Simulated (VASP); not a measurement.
Calculation: LDA (Ceperley-Alder, Perdew-Zunger), VASP's LDA PAW potentials (set 64) (plane waves; VASP).

A VASP calculation is set up with these files.

KPOINTS:
```
Automatic mesh
0
Gamma
6 6 6
0 0 0
```

**POSCAR**
```
Na2S
1
   -0.0000000000     3.1833606396     3.1833606396
    3.1833606396     0.0000000000     3.1833606396
    3.1833606396     3.1833606396     0.0000000000
Na S
2 1
Direct
  0.2500000000   0.2500000000   0.2500000000
  0.7500000000   0.7500000000   0.7500000000
  0.0000000000   0.0000000000   1.0000000000
```

### INCAR
```
SYSTEM=Na2S
PREC=Accurate; ENCUT=500; LREAL=.False.
LASPH=.True.
EDIFF=1E-6; NELM=100; ALGO=Normal
ISMEAR=0; SIGMA=0.05
IBRION=2; NSW=40; ISIF=3
EDIFFG=-0.02
LWAVE=.False.; LCHARG=.False.
```

POTCAR, in this order: Na_pv S (LDA.64 set). Program: vasp_std.

Output

### OUTCAR
```
 ion  position               nearest neighbor table
   1  0.250  0.250  0.250-   3 2.76   3 2.76   3 2.76   3 2.76
   2  0.750  0.750  0.750-   3 2.76   3 2.76   3 2.76   3 2.76
   3  0.000  0.000  0.000-   2 2.76   2 2.76   2 2.76   1 2.76   2 2.76   1 2.76   1 2.76   1 2.76
  LATTYP: Found a face centered cubic cell.
 ALAT       =     6.3667212792
 Subroutine PRICEL returns:
 Original cell was already a primitive cell.
 Subroutine GETGRP returns: Found 48 space group operations
The static configuration has the point symmetry O_h .
The dynamic configuration has the point symmetry O_h .
 Subroutine INISYM returns: Found 48 space group operations
 Subroutine IBZKPT returns following result:
 Found     16 irreducible k-points:

 Following reciprocal coordinates:
            Coordinates               Weight
  0.000000  0.000000  0.000000      1.000000
  0.166667  0.000000  0.000000      8.000000
  0.333333  0.000000  0.000000      8.000000
  0.500000  0.000000  0.000000      4.000000
  0.166667  0.166667  0.000000      6.000000
  0.333333  0.166667  0.000000     24.000000
  0.500000  0.166667  0.000000     24.000000
 -0.333333  0.166667  0.000000     24.000000
 -0.166667  0.166667  0.000000     12.000000
  0.333333  0.333333  0.000000      6.000000
  0.500000  0.333333  0.000000     24.000000
 -0.333333  0.333333  0.000000     12.000000
  0.500000  0.500000  0.000000      3.000000
  0.500000  0.333333  0.166667     24.000000
 -0.333333  0.333333  0.166667     24.000000
 -0.333333  0.500000  0.166667     12.000000
   k-points           NKPTS =     16   k-points in BZ     NKDIM =     16   number of bands    NBANDS=     14
   number of dos      NEDOS =    301   number of ions     NIONS =      3
   total plane-waves  NPLWV =  46656
   dimension x,y,z NGX =    36 NGY =   36 NGZ =   36
   dimension x,y,z NGXF=    72 NGYF=   72 NGZF=   72
   ions per type =               2   1
   PREC   = accura    normal or accurate (medium, high low for compatibility)
...
```

File OSZICAR:
```
       N       E                     dE             d eps       ncg     rms          rms(c)
DAV:   1     0.145606662161E+03    0.14561E+03   -0.10573E+04   448   0.147E+03
DAV:   2    -0.915140361877E+00   -0.14652E+03   -0.14405E+03   472   0.370E+02
DAV:   3    -0.115593678650E+02   -0.10644E+02   -0.10609E+02   568   0.970E+01
DAV:   4    -0.117397228109E+02   -0.18035E+00   -0.18023E+00   520   0.136E+01
DAV:   5    -0.117432353303E+02   -0.35125E-02   -0.35124E-02   596   0.190E+00    0.370E+00
DAV:   6    -0.109897472126E+02    0.75349E+00   -0.16839E+00   532   0.715E+00    0.300E+00
DAV:   7    -0.109210878286E+02    0.68659E-01   -0.18765E-01   516   0.230E+00    0.182E+00
DAV:   8    -0.109116727347E+02    0.94151E-02   -0.12620E-02   466   0.116E+00    0.462E-01
DAV:   9    -0.109115759491E+02    0.96786E-04   -0.67141E-04   604   0.240E-01    0.275E-01
DAV:  10    -0.109118580871E+02   -0.28214E-03   -0.46356E-04   448   0.209E-01    0.106E-01
DAV:  11    -0.109118468609E+02    0.11226E-04   -0.34632E-05   572   0.821E-02    0.246E-02
DAV:  12    -0.109118484105E+02   -0.15495E-05   -0.37243E-06   448   0.303E-02    0.829E-03
DAV:  13    -0.109118482984E+02    0.11211E-06   -0.35169E-07   272   0.579E-03
   1 F= -.10911848E+02 E0= -.10911848E+02  d E =-.109118E+02
       N       E                     dE             d eps       ncg     rms          rms(c)
DAV:   1    -0.109153375193E+02   -0.34891E-02   -0.77903E-02   544   0.484E+00    0.365E-01
DAV:   2    -0.109129334339E+02    0.24041E-02   -0.39554E-03   538   0.723E-01    0.166E-01
DAV:   3    -0.109123463012E+02    0.58713E-03   -0.85551E-04   526   0.407E-01    0.727E-02
DAV:   4    -0.109122708672E+02    0.75434E-04   -0.39290E-05   586   0.591E-02    0.286E-02
DAV:   5    -0.109122617322E+02    0.91350E-05   -0.22271E-06   344   0.159E-02    0.106E-02
DAV:   6    -0.109122615457E+02    0.18655E-06   -0.24072E-07   224   0.840E-03
   2 F= -.10912262E+02 E0= -.10912262E+02  d E =-.413247E-03
```

OUTCAR:
```
------------------------ aborting loop because EDIFF is reached ----------------------------------------
  FORCE on cell =-STRESS in cart. coord.  units (eV):
  Direction    XX          YY          ZZ          XY          YZ          ZX
  --------------------------------------------------------------------------------------
  Total        0.0294982      0.0294982      0.0294982     -0.0000000      0.0000000     -0.0000000
  in kB        0.7285838      0.7285838      0.7285838     -0.0000000      0.0000000     -0.0000000
  external PRESSURE =       0.7285838 kB  Pullay stress =       0.0000000 kB
  volume of cell :       64.87
      direct lattice vectors                 reciprocal lattice vectors
     0.000000000  3.189079668  3.189079668    -0.156785045  0.156785045  0.156785045
     3.189079668  0.000000000  3.189079668     0.156785045 -0.156785045  0.156785045
     3.189079668  3.189079668 -0.000000000     0.156785045  0.156785045 -0.156785045
 POSITION                                       TOTAL-FORCE (eV/Angst)
 -----------------------------------------------------------------------------------
      1.59454      1.59454      1.59454        -0.000000     -0.000000      0.000000
      4.78362      4.78362      4.78362         0.000000      0.000000     -0.000000
      6.37816      3.18908      3.18908         0.000000      0.000000      0.000000
 -----------------------------------------------------------------------------------
    total drift:                                0.000000      0.000000      0.000000
  FREE ENERGIE OF THE ION-ELECTRON SYSTEM (eV)
  ---------------------------------------------------
  free  energy   TOTEN  =       -10.9122615457 eV

  energy  without entropy=      -10.9122615456  energy(sigma->0) =      -10.91226155

 reached required accuracy - stopping structural energy minimisation
```
(Selected blocks of OUTCAR.)

### CONTCAR
```
Na2S
   1.00000000000000
     0.0000000000000000    3.1890796675808928    3.1890796675808928
     3.1890796675808928    0.0000000000000000    3.1890796675808928
     3.1890796675808928    3.1890796675808928   -0.0000000000000000
  Na              S
     2     1
Direct
     0.2500000000000000    0.2500000000000000    0.2500000000000000
     0.7500000000000000    0.7500000000000000    0.7500000000000000
     0.0000000000000000    1.0000000000000000    1.0000000000000000
```

The compound is Na2S in the antifluorite structure. This run relaxes it. Symmetry was kept, so distortions that lower it aren't found.
